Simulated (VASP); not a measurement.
# Lattice vibrations of Yb

Wanted: whether Yb is dynamically stable, and its vibrational spectrum. The start is a cell from a database of measured crystal structures.

Main program and level: VASP 6.6.1; LDA, 4f electrons in the core; plane waves and PAW (Yb_2).

### Step 1. Set-up

The structure is cubic, space group Fm-3m (No. 225). Conventional cell: a = 5.486 Å, b = 5.486 Å, c = 5.486 Å, α = 90.00°, β = 90.00°, γ = 90.00°. Yb has 12 Yb at 3.88 Å nearest.

As a file:

```
Yb
1.0
     0.00000    2.74310    2.74310
     2.74310    0.00000    2.74310
     2.74310    2.74310    0.00000
Yb
1
Direct
  0.00000 0.00000 0.00000
```

### Step 2. Relax the host

Cell and atoms are relaxed first, so that later runs start from this functional's own cell.

INCAR

```
SYSTEM = Yb
PREC = Accurate
ENCUT = 350
EDIFF = 1E-06
NELM = 120
ISMEAR = 1
SIGMA = 0.15
LREAL = .FALSE.
ALGO = Normal
GGA = CA
NBANDS = 10
LASPH = .TRUE.
LORBIT = 11
LWAVE = .FALSE.
LCHARG = .FALSE.
KPAR = 4
IBRION = 2
NSW = 40
ISIF = 3
EDIFFG = -0.02
POTIM = 0.4
```

POSCAR

```
Yb
1.0
    0.0000000000      2.7431000000      2.7431000000
    2.7431000000      0.0000000000      2.7431000000
    2.7431000000      2.7431000000      0.0000000000
Yb
1
Direct
    0.0000000000      0.0000000000      0.0000000000
```

KPOINTS

```
Automatic mesh
0
Gamma
10 10 10
0 0 0
```

PAW data sets: Yb_2 (PBE family, release 64).

Command:

```console
$ mpirun -np 4 vasp_std
```

The log of the run:

```text
[banner, memory and clock lines left out]
running    4 mpi-ranks, on    1 nodes
 distrk:  each k-point on    1 cores,    4 groups
 distr:  one band on    1 cores,    1 groups

 POSCAR found type information on POSCAR Yb
 POSCAR found :  1 types and       1 ions
|                                                                             |
|               ----> ADVICE to this user running VASP <----                  |
|                                                                             |
|     You enforced a specific xc type in the INCAR file but a different       |
|     [... a line on the potential file left out ...]
|     I HOPE YOU KNOW WHAT YOU ARE DOING!                                     |
|                                                                             |

 LDA part: xc-table for (Slater(with rela. corr.)+CA(PZ))
 , standard interpolation
 POSCAR, INCAR and KPOINTS ok, starting setup
 FFT: planning ... GRIDC
 FFT: planning ... GRID_SOFT
 FFT: planning ... GRID
 WAVECAR not read
 entering main loop
       N       E                     dE             d eps       ncg     rms          rms(c)
DAV:   1     0.100160010828E+02    0.10016E+02   -0.34638E+03  1028   0.516E+02
DAV:   2    -0.165842990273E+01   -0.11674E+02   -0.11470E+02  1052   0.890E+01
DAV:   3    -0.184893107225E+01   -0.19050E+00   -0.18878E+00  1148   0.859E+00
DAV:   4    -0.184956161212E+01   -0.63054E-03   -0.63050E-03  1094   0.607E-01
DAV:   5    -0.184956614238E+01   -0.45303E-05   -0.45302E-05  1086   0.463E-02    0.707E+00
DAV:   6    -0.185583341854E+01   -0.62673E-02   -0.12428E-03  1012   0.251E-01    0.426E+00
DAV:   7    -0.185964628681E+01   -0.38129E-02   -0.24255E-03  1036   0.355E-01    0.430E-02
DAV:   8    -0.185959955558E+01    0.46731E-04   -0.14066E-04  1008   0.854E-02    0.127E-02
DAV:   9    -0.185959966328E+01   -0.10770E-06   -0.10593E-05  1086   0.235E-02    0.442E-03
DAV:  10    -0.185959924631E+01    0.41697E-06   -0.35452E-06  1008   0.121E-02
   1 F= -.18595992E+01 E0= -.18593265E+01  d E =-.185960E+01
 curvature:   0.00 expect dE= 0.000E+00 dE for cont linesearch  0.000E+00
 trial: gam= 0.00000 g(F)=  0.733E-66 g(S)=  0.592E-01 ort = 0.000E+00 (trialstep = 0.100E+01)
 search vector abs. value=  0.592E-01
 bond charge predicted
       N       E                     dE             d eps       ncg     rms          rms(c)
DAV:   1    -0.211832221052E+01   -0.25872E+00   -0.34733E+00   958   0.128E+01    0.198E+00
DAV:   2    -0.197526434876E+01    0.14306E+00   -0.12786E-01   962   0.269E+00    0.115E+00
DAV:   3    -0.190970044754E+01    0.65564E-01   -0.14316E-01   964   0.262E+00    0.448E-01
DAV:   4    -0.190993816880E+01   -0.23772E-03   -0.63418E-03   990   0.550E-01    0.195E-01
DAV:   5    -0.190928999709E+01    0.64817E-03   -0.16232E-03   976   0.275E-01    0.166E-02
DAV:   6    -0.190929366760E+01   -0.36705E-05   -0.30951E-05  1010   0.456E-02    0.895E-03
DAV:   7    -0.190929322807E+01    0.43953E-06   -0.10380E-06   596   0.723E-03
   2 F= -.19092932E+01 E0= -.19093872E+01  d E =-.496940E-01
[...]
3 F= -.19351600E+01 E0= -.19353684E+01  d E =-.755608E-01
 curvature:  -1.13 expect dE=-0.227E-02 dE for cont linesearch -0.227E-02
 ZBRENT: extrapolating
 opt :   2.4226  next Energy=    -1.937412 (dE=-0.778E-01)
 bond charge predicted
       N       E                     dE             d eps       ncg     rms          rms(c)
DAV:   1    -0.197665298005E+01   -0.41493E-01   -0.66290E-01   960   0.569E+00    0.860E-01
DAV:   2    -0.194967778214E+01    0.26975E-01   -0.24119E-02   960   0.119E+00    0.498E-01
DAV:   3    -0.193746301727E+01    0.12215E-01   -0.26984E-02   970   0.115E+00    0.193E-01
DAV:   4    -0.193750713696E+01   -0.44120E-04   -0.11918E-03   994   0.243E-01    0.757E-02
DAV:   5    -0.193739127767E+01    0.11586E-03   -0.28259E-04   974   0.118E-01    0.440E-03
DAV:   6    -0.193739189496E+01   -0.61728E-06   -0.59504E-06   998   0.200E-02
   4 F= -.19373919E+01 E0= -.19376852E+01  d E =-.777926E-01
 curvature:  -1.12 expect dE=-0.214E-04 dE for cont linesearch -0.214E-04
 trial: gam= 0.00000 g(F)=  0.176E-61 g(S)=  0.191E-04 ort =-0.106E-02 (trialstep = 0.128E+01)
 search vector abs. value=  0.191E-04
 reached required accuracy - stopping structural energy minimisation
```

Elapsed: 4.4 s, on 4 MPI ranks of Intel Xeon 6975P-C (Granite Rapids), shared host; peak memory 0.49 GiB; 15 s of CPU time.

The logs omit lines about the potential files and the build; timing stands in the text.

OUTCAR, selected parts (step 2):

```text
ion  position               nearest neighbor table
   1  0.000  0.000  0.000-

  LATTYP: Found a face centered cubic cell.
 ALAT       =     5.4862000000

 Subroutine GETGRP returns: Found 48 space group operations
 (whereof 48 operations were pure point group operations)

The static configuration has the point symmetry O_h .

 Found     47 irreducible k-points:

   k-points           NKPTS =     47   k-points in BZ     NKDIM =     47   number of bands    NBANDS=     10

   dimension x,y,z NGX =    24 NGY =   24 NGZ =   24
   dimension x,y,z NGXF=    48 NGYF=   48 NGZF=   48

   ENCUT  =  350.0 eV  25.72 Ry    5.07 a.u.   5.92  5.92  5.92*2*pi/ulx,y,z

   NELECT =       8.0000    total number of electrons

 k-points in reciprocal lattice and weights: Automatic mesh
   0.00000000  0.00000000  0.00000000       0.001
   0.10000000  0.00000000  0.00000000       0.008
   0.20000000  0.00000000  0.00000000       0.008
   0.30000000  0.00000000  0.00000000       0.008
   0.40000000  0.00000000  0.00000000       0.008
   0.50000000  0.00000000  0.00000000       0.004
   0.10000000  0.10000000  0.00000000       0.006
   0.20000000  0.10000000  0.00000000       0.024
   0.30000000  0.10000000  0.00000000       0.024
[...]
-0.30000000  0.40000000  0.20000000       0.024
  -0.30000000  0.50000000  0.20000000       0.012

 average (electrostatic) potential at core
       1 -28.6348

 E-fermi :   1.7659

 k-point     1 :       0.0000    0.0000    0.0000
  band No.  band energies     occupation
      1     -20.8923      2.00000
      2     -20.8923      2.00000
      3     -20.8923      2.00000
      4      -3.5621      2.00000
      5       4.8400      0.00000
      6       4.8400      0.00000
      7       4.8400      0.00000
      8       7.2257      0.00000
      9       7.2257      0.00000
    ...

 k-point     2 :       0.1000    0.0000    0.0000
  band No.  band energies     occupation
      1     -20.9422      2.00000
      2     -20.8987      2.00000
      3     -20.8987      2.00000
      4      -3.3058      2.00000
      5       4.4775     -0.00000
      6       4.9593      0.00000
      7       4.9593      0.00000
      8       7.0536      0.00000
      9       7.0536      0.00000
    ...

 k-point     3 :       0.2000    0.0000    0.0000
  band No.  band energies     occupation
      1     -21.0699      2.00000
      2     -20.9151      2.00000
      3     -20.9151      2.00000
      4      -2.5882      2.00000
      5       3.7326     -0.00000
      6       5.1225      0.00000
      7       5.1225      0.00000
      8       6.9312      0.00000
      9       6.9312      0.00000
    ...

  Total        0.0128360      0.0128360      0.0128360     -0.0000000      0.0000000     -0.0000000
  in kB        0.6131069      0.6131069      0.6131069     -0.0000000      0.0000000     -0.0000000
  external PRESSURE =       0.6131069 kB  Pullay stress =       0.0000000 kB

  energy-cutoff  :      350.00
  volume of cell :       33.54
      direct lattice vectors                 reciprocal lattice vectors
    -0.000000000  2.559712475  2.559712475    -0.195334439  0.195334439  0.195334439
     2.559712475  0.000000000  2.559712475     0.195334439 -0.195334439  0.195334439
     2.559712475  2.559712475  0.000000000     0.195334439  0.195334439 -0.195334439

 POSITION                                       TOTAL-FORCE (eV/Angst)
 -----------------------------------------------------------------------------------
      2.55971      2.55971      0.00000         0.000000     -0.000000      0.000000
 -----------------------------------------------------------------------------------
    total drift:                                0.000000      0.000000      0.000000

  FREE ENERGIE OF THE ION-ELECTRON SYSTEM (eV)
  ---------------------------------------------------
  free  energy   TOTEN  =        -1.9373918950 eV

  energy  without entropy=       -1.9382718298  energy(sigma->0) =       -1.93768521

 reached required accuracy - stopping structural energy minimisation

 total charge
# of ion       s       p       d       tot
------------------------------------------
    1        0.541   6.311   0.408   7.260

[... 3 further parts left out ...]
```

CONTCAR:

```
Yb
   1.00000000000000
    -0.0000000000000000    2.5597124748940532    2.5597124748940532
     2.5597124748940532    0.0000000000000000    2.5597124748940532
     2.5597124748940532    2.5597124748940532    0.0000000000000000
  Yb
     1
Direct
     0.0000000000000000    0.0000000000000000    1.0000000000000000
```

The data set Yb_2 holds the 4f electrons frozen in the core, so no f bands or f moments appear. The PAW data sets were made with PBE, a small mismatch for LDA. After so large a change of volume the plane waves of the start cell no longer fit, so the final stress carries a basis-set error. The run keeps the 48 symmetry operations of its start, so it cannot find a distortion of lower symmetry.

Step by step:

```tsv
step	energy less that of the first step (eV)	largest force (eV/Å)	pressure (GPa)	volume (Å³)
1	0.0000	0.0000	-2.78	41.28
2	-0.0497	0.0000	-1.92	37.96
3	-0.0756	0.0000	-0.61	34.79
4	-0.0778	0.0000	0.06	33.54
```

```tsv
conventional cell, symmetrised	before	after	change
a (Å)	5.486	5.119	-6.7 %
b (Å)	5.486	5.119	-6.7 %
c (Å)	5.486	5.119	-6.7 %
volume (Å³/atom)	41.28	33.54	-18.7 %
```

Final coordinates:

```xyz
1
Lattice="0.0000 2.5597 2.5597 2.5597 0.0000 2.5597 2.5597 2.5597 0.0000" Properties=species:S:1:pos:R:3 pbc="T T T"
Yb    0.0000    0.0000    0.0000
```

This step gave:

| Quantity | Value |
| --- | --- |
| electronic cycles | 30 |
| electrons | 8 |
| free energy (TOTEN) | -1.937 eV |
| energy at zero smearing | -1.938 eV |
| Fermi energy | 1.766 eV |
| pressure | 0.06131 GPa |

The run ended after 4 ionic steps, 0.078 eV below its first step, once forces and stress met EDIFFG = -0.02.

An edge changed by 7 % against the database cell.

A spacing of under 0.3 eV between levels on this mesh is not given as a gap, since the run was smeared as a metal.

### Step 3. Relax the host again, on a new basis

The volume changed by more than 5 %, so the plane waves of the start no longer fit; a second relaxation removes that error.

INCAR, as its differences from that of step 2:

```diff
@@ -17,3 +17,3 @@
 IBRION = 2
-NSW = 40
+NSW = 30
 ISIF = 3
```

POSCAR

```
Yb
1.0
    0.0000000000      2.5597124749      2.5597124749
    2.5597124749      0.0000000000      2.5597124749
    2.5597124749      2.5597124749      0.0000000000
Yb
1
Direct
    0.0000000000      0.0000000000      0.0000000000
```

KPOINTS

```
Automatic mesh
0
Gamma
11 11 11
0 0 0
```

Command:

```console
$ mpirun -np 4 vasp_std
```

The log of the run:

```text
[banner, memory and clock lines left out]
running    4 mpi-ranks, on    1 nodes
 distrk:  each k-point on    1 cores,    4 groups
 distr:  one band on    1 cores,    1 groups

 POSCAR found type information on POSCAR Yb
 POSCAR found :  1 types and       1 ions
 [... a notice as in an earlier step ...]

 LDA part: xc-table for (Slater(with rela. corr.)+CA(PZ))
 , standard interpolation
 POSCAR, INCAR and KPOINTS ok, starting setup
 FFT: planning ... GRIDC
 FFT: planning ... GRID_SOFT
 FFT: planning ... GRID
 WAVECAR not read
 entering main loop
       N       E                     dE             d eps       ncg     rms          rms(c)
DAV:   1     0.100621980472E+02    0.10062E+02   -0.34743E+03  1248   0.530E+02
DAV:   2    -0.175128258956E+01   -0.11813E+02   -0.11535E+02  1216   0.902E+01
DAV:   3    -0.192436715057E+01   -0.17308E+00   -0.17314E+00  1332   0.820E+00
DAV:   4    -0.192484905524E+01   -0.48190E-03   -0.48189E-03  1244   0.520E-01
DAV:   5    -0.192485117102E+01   -0.21158E-05   -0.21157E-05  1258   0.324E-02    0.866E+00
DAV:   6    -0.193490736313E+01   -0.10056E-01   -0.12210E-03  1222   0.238E-01    0.520E+00
DAV:   7    -0.194075797214E+01   -0.58506E-02   -0.24650E-03  1222   0.337E-01    0.398E-02
DAV:   8    -0.194070909020E+01    0.48882E-04   -0.10845E-04  1198   0.803E-02    0.113E-02
DAV:   9    -0.194070677860E+01    0.23116E-05   -0.12995E-05  1266   0.263E-02    0.435E-03
DAV:  10    -0.194070654002E+01    0.23859E-06   -0.26775E-06  1192   0.108E-02
   1 F= -.19407065E+01 E0= -.19417550E+01  d E =-.194071E+01
 curvature:   0.00 expect dE= 0.000E+00 dE for cont linesearch  0.000E+00
 trial: gam= 0.00000 g(F)=  0.557E-64 g(S)=  0.504E-04 ort = 0.000E+00 (trialstep = 0.100E+01)
 search vector abs. value=  0.504E-04
 bond charge predicted
       N       E                     dE             d eps       ncg     rms          rms(c)
DAV:   1    -0.194090464236E+01   -0.19786E-03   -0.28896E-03  1156   0.377E-01    0.567E-02
DAV:   2    -0.194078635163E+01    0.11829E-03   -0.10369E-04  1150   0.780E-02    0.329E-02
DAV:   3    -0.194073294599E+01    0.53406E-04   -0.11841E-04  1186   0.761E-02    0.123E-02
DAV:   4    -0.194073310153E+01   -0.15554E-06   -0.49620E-06  1204   0.156E-02
   2 F= -.19407331E+01 E0= -.19417769E+01  d E =-.265615E-04
 trial-energy change:   -0.000027  1 .order   -0.000043   -0.000050   -0.000036
 step:   3.5326(harm=  3.5326)  dis= 0.00000  next Energy=    -1.940796 (dE=-0.891E-04)
 reached required accuracy - stopping structural energy minimisation
```

The job ended after 2.4 s (4 MPI ranks; peak memory 0.5 GiB; 7.2 s of CPU time).

From OUTCAR (step 3):

```text
  LATTYP: Found a face centered cubic cell.
 ALAT       =     5.1194249498

The static configuration has the point symmetry O_h .

 Found     56 irreducible k-points:

   k-points           NKPTS =     56   k-points in BZ     NKDIM =     56   number of bands    NBANDS=     10

   ENCUT  =  350.0 eV  25.72 Ry    5.07 a.u.   5.52  5.52  5.52*2*pi/ulx,y,z

   NELECT =       8.0000    total number of electrons

 E-fermi :   1.7969

 k-point     1 :       0.0000    0.0000    0.0000
  band No.  band energies     occupation
      1     -20.9055      2.00000
      2     -20.9055      2.00000
      3     -20.9055      2.00000
      4      -3.5653      2.00000
      5       4.8299      0.00000
      6       4.8299      0.00000
      7       4.8299      0.00000
      8       7.2089      0.00000
      9       7.2089      0.00000
    ...

 k-point     2 :       0.0909    0.0000    0.0000
  band No.  band energies     occupation
      1     -20.9467      2.00000
      2     -20.9108      2.00000
      3     -20.9108      2.00000
      4      -3.3534      2.00000
      5       4.5250     -0.00000
      6       4.9302      0.00000
      7       4.9302      0.00000
      8       7.0619      0.00000
      9       7.0619      0.00000
    ...

  Total        0.0149648      0.0149648      0.0149648     -0.0000000      0.0000000     -0.0000000
  in kB        0.7130667      0.7130667      0.7130667     -0.0000000      0.0000000     -0.0000000
  external PRESSURE =       0.7130667 kB  Pullay stress =       0.0000000 kB

  energy-cutoff  :      350.00
  volume of cell :       33.62
      direct lattice vectors                 reciprocal lattice vectors
    -0.000000000  2.561774585  2.561774585    -0.195177204  0.195177204  0.195177204
     2.561774585  0.000000000  2.561774585     0.195177204 -0.195177204  0.195177204
     2.561774585  2.561774585  0.000000000     0.195177204  0.195177204 -0.195177204

 POSITION                                       TOTAL-FORCE (eV/Angst)
 -----------------------------------------------------------------------------------
      2.56177      2.56177      5.12355        -0.000000      0.000000     -0.000000
 -----------------------------------------------------------------------------------
    total drift:                               -0.000000     -0.000000     -0.000000

  FREE ENERGIE OF THE ION-ELECTRON SYSTEM (eV)
  ---------------------------------------------------
  free  energy   TOTEN  =        -1.9407331015 eV

  energy  without entropy=       -1.9438645731  energy(sigma->0) =       -1.94177693

 total charge
# of ion       s       p       d       tot
------------------------------------------
    1        0.542   6.309   0.406   7.257

[... 4 parts as in an earlier step ...]

[... 6 further parts left out ...]
```

CONTCAR:

```
Yb
   1.00000000000000
    -0.0000000000000000    2.5617745847789108    2.5617745847789108
     2.5617745847789108    0.0000000000000000    2.5617745847789108
     2.5617745847789108    2.5617745847789108    0.0000000000000000
  Yb
     1
Direct
     1.0000000000000000    1.0000000000000000    0.0000000000000000
```

Little changed from the start: no atom moved by 0.005 Å and no cell edge by 0.1 %.

Numbers from this step:

```yaml
electronic_cycles: 14
free_energy_toten: -1.941 eV
energy_at_zero_smearing: -1.942 eV
fermi_energy: 1.797 eV
pressure: 0.07131 GPa
```

The run ended after 2 ionic steps, 0.000 eV below its first step, once forces and stress met EDIFFG = -0.02.

A spacing of under 0.3 eV between levels on this mesh is not given as a gap, since the run was smeared as a metal.

(Part 1 of 4 ends here.)

[Lines on the potential files, build, host, timing and source positions are cut from VASP's logs without a mark.]

[Logs are printed without paths, hosts, clocks, repeated set-up lines and the standing remarks that a program may print on its own settings, such as how far it seeks lower states.]

[Hosts, paths, dates, database ids (printed as entryN), source tags and the programs' standing remarks are cut or masked in the printed files.]

[Runs that stopped without an error message from VASP are left out.]
